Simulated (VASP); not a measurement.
Computed with PBE GGA, VASP's PBE PAW potentials (set 64) (plane waves; VASP).

VASP ran on this input.

File KPOINTS:
```
Automatic mesh
0
Gamma
15 15 15
```

**POSCAR**
```
VN
1
    0.0000000000     2.0215517588     2.0215517588
    2.0215517588     0.0000000000     2.0215517588
    2.0215517588     2.0215517588     0.0000000000
V N
1 1
Direct
  0.0000000000   0.0000000000   0.0000000000
  0.5000000000   0.5000000000   0.5000000000
```

**INCAR**
```
# general
SYSTEM  = VN
PREC    = Accurate
ENCUT   = 620
LREAL   = .FALSE.
LASPH   = .TRUE.

# electronic loop
EDIFF   = 1E-6
NELM    = 100
ALGO    = Normal
LMAXMIX = 4

# smearing
ISMEAR  = 1
SIGMA   = 0.1

# functional
GGA     = PE

# ions
IBRION  = 2
NSW     = 40
ISIF    = 3
EDIFFG  = -0.02
PSTRESS = 300

# output
LWAVE   = .FALSE.
LCHARG  = .FALSE.
```

POTCAR, in this order: V_sv N (PBE.64 set). Program: vasp_std.

Energy and stress use the plane-wave basis of the starting cell.

Q: What does the run give for the energy per atom (σ→0), volume per atom, band gap (on the k-mesh)?

A: 
```
Property                                                    Result
------------------------  ----------------------------------------
energy per atom (σ→0)                               -9.592 eV/atom
band gap (on the k-mesh)  none (metal, semimetal or under 0.01 eV)
volume per atom                                      8.07 Å^3/atom
```

### OSZICAR
```
...
DAV:   3    -0.191986299870E+02    0.22031E+00   -0.56335E-01  3570   0.102E+01    0.155E+00
DAV:   4    -0.191860357074E+02    0.12594E-01   -0.98962E-02  3225   0.343E+00    0.522E-01
DAV:   5    -0.191847161173E+02    0.13196E-02   -0.47437E-03  3556   0.815E-01    0.374E-01
DAV:   6    -0.191844860143E+02    0.23010E-03   -0.24446E-03  3125   0.741E-01    0.176E-01
DAV:   7    -0.191843859739E+02    0.10004E-03   -0.35813E-04  3165   0.320E-01    0.358E-02
DAV:   8    -0.191843867832E+02   -0.80933E-06   -0.14038E-05  3202   0.520E-02    0.811E-03
DAV:   9    -0.191843860206E+02    0.76259E-06   -0.36644E-06  3210   0.201E-02
   3 F= -.16163441E+02 E0= -.16163102E+02  d E =-.128125E-01
```

The compound is VN in the rock salt structure, which distorts at low temperature. This run relaxes it under an external pressure of 30 GPa. F and E0 in the last OSZICAR line are therefore enthalpies per cell, with the pressure–volume term included; the energy per atom in the table leaves that term out. Symmetry was kept, so distortions that lower it aren't found. The run is not spin-polarised, so no magnetic state was tried. VASP warned that the highest band is occupied, so more bands are needed.
